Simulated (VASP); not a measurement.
Set up this calculation in VASP 6.6.1, as the native input.

| Quantity | Value |
| --- | --- |
| Task | relaxation of cell and atoms |
| Functional | PBE |
| Potentials or basis | VASP PAW PBE potentials, release 64 (Ta_pv, N, O) |
| Cutoff | 600 eV |
| k mesh | 10 × 10 × 10 |
| Occupations | methfessel-paxton, width 0.2 eV |
| Spin | no spin polarisation |
| Further INCAR settings | ALGO = Fast; EDIFF = 1e-06; IBRION = 2; EDIFFG = -0.02; NSW = 40; ISIF = 3 |

The structure of Ta4N3O (a cell with a defect) lies in POSCAR:

```
Ta4N3O
1.0
    4.4000000000      0.0000000000      0.0000000000
    0.0000000000      4.4000000000      0.0000000000
    0.0000000000      0.0000000000      4.4000000000
Ta N O
4 3 1
Direct
    0.0000000000      0.0000000000      0.0000000000
    0.0000000000      0.5000000000      0.5000000000
    0.5000000000      0.0000000000      0.5000000000
    0.5000000000      0.5000000000      0.0000000000
    0.5000000000      0.0000000000      0.0000000000
    0.0000000000      0.5000000000      0.0000000000
    0.0000000000      0.0000000000      0.5000000000
    0.5000000000      0.5000000000      0.5000000000
```

The cell was built by a generator and needn't be a form met in nature.

The input as run:

INCAR

```
SYSTEM = Ta4N3O
PREC     = Accurate       ! precision mode
ENCUT    = 600            ! plane-wave cutoff, eV
EDIFF    = 1E-6           ! SCF threshold, eV
ISMEAR   = 1              ! smearing method
SIGMA    = 0.2            ! smearing width, eV
LREAL    = .FALSE.        ! projectors in reciprocal space
LASPH    = .TRUE.         ! aspherical terms in the spheres
NELM     = 80             ! most SCF steps
ALGO     = Fast           ! electronic algorithm
ISIF     = 3              ! what is computed and relaxed
LWAVE    = .FALSE.        ! write WAVECAR
LCHARG   = .FALSE.        ! write CHGCAR
GGA      = PE             ! functional
IBRION   = 2              ! ionic algorithm
NSW      = 40             ! ionic steps
EDIFFG   = -0.02          ! ionic threshold
KPAR     = 4
```

KPOINTS

```
Automatic mesh
0
G
  10 10 10
  0 0 0
```

Potentials or basis: VASP PAW PBE potentials, release 64 (Ta_pv, N, O).

Run with:

```console
$ cat potpaw_PBE.64/Ta_pv/POTCAR potpaw_PBE.64/N/POTCAR potpaw_PBE.64/O/POTCAR > POTCAR
$ mpirun -np 4 vasp_std > vasp.out
```

Results of the run:

```
Relaxed volume                         : 10.90 Å³/atom
Relaxed cell                           : a = 4.434 Å, b = 4.434 Å, c = 4.434 Å, α = 90.00°, β = 90.00°, γ = 90.00°
Space group after relaxing (to 0.05 Å) : Pm-3m (No. 221)
Energy gained by relaxing              : 5.5 meV/atom
Ionic steps                            : 3
Pressure after relaxing                : -0.1 GPa
Band gap on the k mesh                 : none (metal or under the smearing width)
```

Caveat: an odd number of electrons without spin polarisation forces a metal; a magnetic or distorted state may lie lower.

Wall time 3.3 min on 4 MPI ranks on Intel(R) Xeon(R) Platinum 8259CL CPU @ 2.50GHz (Skylake/Cascade Lake), on a shared host, peak memory 0.35 GiB a rank.
